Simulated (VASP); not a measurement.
# Ba2IrCl (P1) in VASP: a series of runs

The runs below take Ba2IrCl through single point, with PBE.

Everything below comes from runs of VASP 6.6.1. Logs are shortened: lines on timing, memory, paths and dates and some standing lists are left out, and cuts for length are marked.

## Step 1: The structure

The typed cell holds 4 atoms: a = 4.531 Å, b = 4.531 Å, c = 7.855 Å, α = 73.24°, β = 90.00°, γ = 60.00°.

The cell was built by a generator and needn't be a form met in nature.

## Step 2: Single point, PBE, collinear spin, typed start

File INCAR:

```
PREC     = Accurate       # precision mode
ENCUT    = 520            # plane-wave cutoff, eV
EDIFF    = 1E-6           # SCF threshold, eV
ISMEAR   = 0              # smearing method
SIGMA    = 0.1            # smearing width, eV
LREAL    = False          # projectors in reciprocal space
LASPH    = True           # aspherical terms in the spheres
NELM     = 150            # most SCF steps
ALGO     = Normal         # electronic algorithm
ISIF     = 2              # what is computed and relaxed
LWAVE    = False          # write WAVECAR
LCHARG   = False          # write CHGCAR
ISPIN    = 2              # spin polarisation
MAGMOM   = -2 0.5 4 -2    # initial moments
LORBIT   = 11             # projections on sites
LMAXMIX  = 4              # l up to which the mixer works
GGA      = PE             # functional
NBANDS   = 30             # bands
```

File KPOINTS:

```
Automatic mesh
0
Gamma
  4 4 2
```

File POSCAR:

```
Ba2IrCl
1.0
    2.2654658600      3.9239019700      0.0000009700
   -2.2654658600      3.9239019700      0.0000009700
   -2.2654658600      1.3079654900      7.4064283200
Ir Cl Ba
1 1 2
Direct
    0.5011615261      0.0009127601      0.4994732080
   -0.0027003756     -0.0003406835      0.0004891701
    0.2421051981      0.5096835065      0.7345528824
    0.7573648622      0.4884196001      0.2660421065
```

Potentials or basis: VASP PAW PBE potentials, release 64 (Ir, Cl, Ba_sv).

The run is started by

```bash
$ cat potpaw_PBE.64/Ir/POTCAR potpaw_PBE.64/Cl/POTCAR potpaw_PBE.64/Ba_sv/POTCAR > POTCAR
$ mpirun -np 1 vasp_std > vasp.out
```

OUTCAR:

```text
PREC = Accurate
   ENCUT = 520
   EDIFF = 1E-6
   ISMEAR = 0
   LREAL = False
   LASPH = True
   NELM = 150
   ISIF = 2
   ISPIN = 2
   LORBIT = 11
   GGA = PE

 ion  position               nearest neighbor table
   1  0.501  0.001  0.499-   3 3.13   4 3.13   4 3.13   3 3.14   4 3.14   3 3.16
   2  0.997  1.000  0.000-   4 3.26   4 3.27   3 3.27   3 3.27   3 3.28   4 3.29
   3  0.242  0.510  0.735-   1 3.13   1 3.14   1 3.16   2 3.27   2 3.27   2 3.28   4 4.33   4 4.34
                             4 4.36   4 4.72   4 4.73   4 4.74
   4  0.757  0.488  0.266-   1 3.13   1 3.13   1 3.14   2 3.26   2 3.27   2 3.29   3 4.33   3 4.34
                             3 4.36   3 4.72   3 4.73   3 4.74

  LATTYP: Found a trigonal (rhomboedric) cell.
 ALAT       =     7.8548258889
 COS(alpha) =     0.8336311888

  Lattice vectors:

 A1 = (  -2.2654658600,   1.3079654900,   7.4064283200)
 A2 = (   0.0000000000,  -2.6159364800,   7.4064273500)
 A3 = (   2.2654658600,   1.3079654900,   7.4064283200)

Analysis of symmetry for initial positions (statically):
=====================================================================
 Subroutine PRICEL returns:
 Original cell was already a primitive cell.

 Routine SETGRP: Setting up the symmetry group for a
 trigonal (rhombohedral) supercell.

 Subroutine GETGRP returns: Found  1 space group operations
 (whereof  1 operations were pure point group operations)
 out of a pool of 12 trial point group operations.

The static configuration has the point symmetry C_1 .

Analysis of symmetry for dynamics (positions and initial velocities):
=====================================================================
 Subroutine PRICEL returns:
 Original cell was already a primitive cell.

 Routine SETGRP: Setting up the symmetry group for a
 trigonal (rhombohedral) supercell.

 Subroutine GETGRP returns: Found  1 space group operations
 (whereof  1 operations were pure point group operations)
 out of a pool of 12 trial point group operations.

The dynamic configuration has the point symmetry C_1 .

Analysis of structural, dynamic, and magnetic symmetry:
=====================================================================
 Subroutine PRICEL returns:
 Original cell was already a primitive cell.

 Routine SETGRP: Setting up the symmetry group for a
 trigonal (rhombohedral) supercell.

 Subroutine GETGRP returns: Found  1 space group operations
 (whereof  1 operations were pure point group operations)
 out of a pool of 12 trial point group operations.

The overall configuration has the point symmetry C_1 .

 Subroutine INISYM returns: Found  1 space group operations
 (whereof  1 operations are pure point group operations),
 and found     1 'primitive' translations

----------------------------------------------------------------------------------------

                                     Primitive cell

  volume of cell :     131.6784

  direct lattice vectors                    reciprocal lattice vectors
     2.265465860  3.923901970  0.000000970     0.220705158  0.127424171  0.045005982
    -2.265465860  3.923901970  0.000000970    -0.220705158  0.127424205 -0.090011870
    -2.265465860  1.307965490  7.406428320     0.000000000 -0.000000033  0.135017852

  length of vectors
     4.530931718  4.530931718  7.854825889     0.258791856  0.270277323  0.135017852

  position of ions in fractional coordinates (direct lattice)
     0.501161526  0.000912760  0.499473208
     0.997299624  0.999659317  0.000489170
     0.242105198  0.509683506  0.734552882
     0.757364862  0.488419600  0.266042107

  ion indices of the primitive-cell ions
   primitive index   ion index
                 1           1
                 2           2
                 3           3
                 4           4

----------------------------------------------------------------------------------------

 KPOINTS: Automatic mesh

Automatic generation of k-mesh.
 Grid dimensions read from file:
 generate k-points for:    4    4    2

 Generating k-lattice:

  Cartesian coordinates                     Fractional coordinates (reciprocal lattice)
     0.055176289  0.031856043  0.011251496     0.250000000 -0.000000000  0.000000000
    -0.055176289  0.031856051 -0.022502967     0.000000000  0.250000000  0.000000000
     0.000000000 -0.000000017  0.067508926     0.000000000  0.000000000  0.500000000

  Length of vectors
     0.064697964  0.067569331  0.067508926

  Shift w.r.t. Gamma in fractional coordinates (k-lattice)
     0.000000000  0.000000000  0.000000000

 -----------------------------------------------------------------------------
|                                                                             |
|           W    W    AA    RRRRR   N    N  II  N    N   GGGG   !!!           |
|           W    W   A  A   R    R  NN   N  II  NN   N  G    G  !!!           |
|           W    W  A    A  R    R  N N  N  II  N N  N  G       !!!           |
|           W WW W  AAAAAA  RRRRR   N  N N  II  N  N N  G  GGG   !            |
|           WW  WW  A    A  R   R   N   NN  II  N   NN  G    G                |
|           W    W  A    A  R    R  N    N  II  N    N   GGGG   !!!           |
|                                                                             |
|     Your reciprocal lattice and k-lattice belong to different lattice       |
|     classes:                                                                |
|                                                                             |
|        The reciprocal lattice is rhombohedral (trigonal),                   |
|        whereas your k-lattice is base-centered monoclinic.                  |
|                                                                             |
|     Results are often still useful ...                                      |
|                                                                             |
 -----------------------------------------------------------------------------

 WARNING: IBZKPT: internal override: KBLOWUP is changed to .FALSE.
      ... skipping the blow-up phase ...

 Subroutine IBZKPT returns following result:
 ===========================================

 Found     20 irreducible k-points:

 Following reciprocal coordinates:
            Coordinates               Weight
  0.000000  0.000000  0.000000      1.000000
  0.250000 -0.000000  0.000000      2.000000
  0.500000 -0.000000  0.000000      1.000000
  0.000000  0.250000 -0.000000      2.000000
  0.250000  0.250000  0.000000      2.000000
  0.500000  0.250000  0.000000      2.000000
[... 12 lines left out ...]
  0.250000  0.500000  0.500000      2.000000
  0.500000  0.500000  0.500000      1.000000
   k-points           NKPTS =     20   k-points in BZ     NKDIM =     20   number of bands    NBANDS=     30
   number of dos      NEDOS =    301   number of ions     NIONS =      4
   total plane-waves  NPLWV =  77760
   dimension x,y,z NGX =    36 NGY =   36 NGZ =   60
   dimension x,y,z NGXF=    72 NGYF=   72 NGZF=  120
   ions per type =               1   1   2
   NGX,Y,Z   is equivalent  to a cutoff of  13.21, 13.21, 12.70 a.u.
   NGXF,Y,Z  is equivalent  to a cutoff of  26.42, 26.42, 25.40 a.u.
 SYSTEM =  unknown system
   PREC   = accura    normal or accurate (medium, high low for compatibility)
   ISTART =      0    job   : 0-new  1-cont  2-samecut
   ICHARG =      2    charge: 1-file 2-atom 10-const
   ISPIN  =      2    spin polarized calculation?
   LNONCOLLINEAR =      F non collinear calculations
   LSORBIT =      F    spin-orbit coupling
   LASPH  =      T    aspherical Exc in radial PAW
   ENCUT  =  520.0 eV  38.22 Ry    6.18 a.u.   8.42  8.42 14.60*2*pi/ulx,y,z
   NELM   =    150;   NELMIN=  2; NELMDL= -5     # of ELM steps
   EDIFF  = 0.1E-05   stopping-criterion for ELM
   LREAL  =      F    real-space projection
   EDIFFG = 0.1E-04   stopping-criterion for IOM
   NSW    =      0    number of steps for IOM
   IBRION =     -1    ionic relax: 0-MD 1-quasi-New 2-CG
   NFREE  =      0    steps in history (QN), initial steepest desc. (CG)
   ISIF   =      2    stress and relaxation
   ISYM   =      2    0-nonsym 1-usesym 2-fastsym
   POTIM  = 0.5000    time-step for ionic-motion
   TEBEG  =    0.0;   TEEND  =   0.0 temperature during run
   PSTRESS=    0.0 pullay stress
   NELECT =      36.0000    total number of electrons
   NUPDOWN=      -1.0000    fix difference up-down
   EMIN   =  10.00;   EMAX   =-10.00  energy-range for DOS
   EFERMI =   0.00;   METHOD = LEGACY
   ISMEAR =     0;   SIGMA  =   0.10  broadening in eV -4-tet -1-fermi 0-gaus
   EFERMI_NEDOS =   21; number of points for ismear=-14 and -15
   IALGO  =     38    algorithm
   IMIX   =      4    mixing-type and parameters
     AMIX     =   0.40;   BMIX     =  1.00
     AMIX_MAG =   1.60;   BMIX_MAG =  1.00
  volume/ion in A,a.u.               =      32.92       222.15
  Fermi-wavevector in a.u.,A,eV,Ry     =   1.062521  2.007873 15.360308  1.128951
  Thomas-Fermi vector in A             =   2.197974
   LORBIT       =     11    0 simple, 1 ext, 2 COOP (PROOUT), +10 PAW based schemes
   GGA     = PE    functional components
   LHFCALC =     F    Hartree Fock is set to
   AEXX    =    0.0000 exact exchange contribution
   IVDW    =     0    specifies the selected vdW correction
   LEPSILON=     F    determine dielectric tensor
   LRPA    =     F    only Hartree local field effects (RPA)
 spin polarized calculation
 Gauss-broadening in eV      SIGMA  =   0.10
  energy-cutoff  :      520.00
  volume of cell :      131.68
 maximum number of plane-waves:      3586
 NGX is ok and might be reduce to    36
   NGX = 17   NGY = 17   NGZ = 29

 number of electron      35.9999998 magnetization      -0.0001668

 number of electron      35.9999998 magnetization       0.0000622

 Free energy of the ion-electron system (eV)
  ---------------------------------------------------
  ext. energy  EPLUGINS =         0.00000000
  ---------------------------------------------------
  free energy    TOTEN  =       -18.18799894 eV

  energy without entropy =      -18.18565492  energy(sigma->0) =      -18.18682693

 E-fermi :   3.0986     XC(G=0):  -8.8973

 val. band max:        2.9569829384   @ k =   0.5000   0.5000   0.0000
 cond. band min:       3.1793485740   @ k =   0.0000   0.0000   0.5000
 fundamental gap:      0.2223656356
 Fermi energy:         3.0985627413

 spin component 1

 k-point     1 :       0.0000    0.0000    0.0000
  band No.  band energies     occupation
      1     -24.4403      1.00000
      2     -24.3885      1.00000
      3     -13.6321      1.00000
      4      -9.8289      1.00000
      5      -9.6090      1.00000
      6      -9.6086      1.00000
[... 649 lines left out ...]
     29       9.0322      0.00000
     30       9.6643      0.00000
 Fermi energy:         3.0985627413

 spin component 2

 k-point     1 :       0.0000    0.0000    0.0000
  band No.  band energies     occupation
      1     -24.4403      1.00000
      2     -24.3884      1.00000
      3     -13.6321      1.00000
      4      -9.8289      1.00000
      5      -9.6090      1.00000
      6      -9.6086      1.00000
[... 649 lines left out ...]
     29       9.0323      0.00000
     30       9.6632      0.00000

------------------------ aborting loop because EDIFF is reached ----------------------------------------

  FORCE on cell =-STRESS in cart. coord.  units (eV):
  Direction    XX          YY          ZZ          XY          YZ          ZX
  --------------------------------------------------------------------------------------
  -------------------------------------------------------------------------------------
  Total        0.8604094      0.8503266      0.7271879      0.0033441      0.0097491      0.0183905
  in kB       10.4689048     10.3462237      8.8479520      0.0406891      0.1186206      0.2237636
  external PRESSURE =       9.8876935 kB  Pullay stress =       0.0000000 kB

 VOLUME and BASIS-vectors are now :
 -----------------------------------------------------------------------------
  energy-cutoff  :      520.00
  volume of cell :      131.68
      direct lattice vectors                 reciprocal lattice vectors
     2.265465860  3.923901970  0.000000970     0.220705158  0.127424171  0.045005982
    -2.265465860  3.923901970  0.000000970    -0.220705158  0.127424205 -0.090011870
    -2.265465860  1.307965490  7.406428320     0.000000000 -0.000000033  0.135017852

 POSITION                                       TOTAL-FORCE (eV/Angst)
 -----------------------------------------------------------------------------------
      0.00176      2.62338      3.69931        -0.003866     -0.010598      0.019176
     -0.00645      7.83651      0.00362         0.013185      0.017586     -0.010543
     -2.27029      3.91071      5.44041         0.007524      0.016060     -0.682470
      0.00658      5.23631      1.97042        -0.016843     -0.023048      0.673837
 -----------------------------------------------------------------------------------
    total drift:                                0.000008      0.000020     -0.000057

  FREE ENERGIE OF THE ION-ELECTRON SYSTEM (eV)
  ---------------------------------------------------
  free  energy   TOTEN  =       -18.1879989435 eV

  energy  without entropy=      -18.1856549157  energy(sigma->0) =      -18.18682693

 total charge

# of ion       s       p       d       tot
------------------------------------------
    1        0.820   0.036   7.398   8.254
    2        1.595   3.560   0.000   5.155
    3        2.020   5.567   0.409   7.996
    4        2.020   5.567   0.412   7.999
--------------------------------------------------
tot          6.456  14.730   8.219  29.405

 magnetization (x)

# of ion       s       p       d       tot
------------------------------------------
    1       -0.000   0.000  -0.000  -0.000
    2        0.000   0.000   0.000   0.000
    3       -0.000  -0.000  -0.000  -0.000
    4        0.000   0.000   0.000   0.000
--------------------------------------------------
tot         -0.000   0.000  -0.000  -0.000
```

Wall time 2.2 min (1 thread of AMD EPYC 9R45 (Zen 5), shared host); peak memory 0.35 GiB.

What came out:

| Item | Value |
| --- | --- |
| Free energy | -18.1880 eV |
| Pressure | 1.0 GPa |
| Largest force | 0.683 eV/Å |
| Band gap on the k mesh | 0.22 eV, indirect (least direct gap 0.55 eV) |
| Net moment | 0.00 μB per cell |
| Valence electrons inside the program's atomic spheres | Ir 8.25; Cl 5.16; Ba 8.00 |

Forces on the atoms (eV/Å):
```
Ir  -0.004 -0.011  0.019
Cl   0.013  0.018 -0.011
Ba   0.008  0.016 -0.682
Ba  -0.017 -0.023  0.674
```

Caveat: the k mesh is coarse (spacing up to 0.42 Å⁻¹), so the values aren't converged; spin-orbit coupling is left out, which moves the levels of the heavy elements. As with any semilocal functional, this PBE gap is likely too small.

(Part 1 of 2 ends here.)
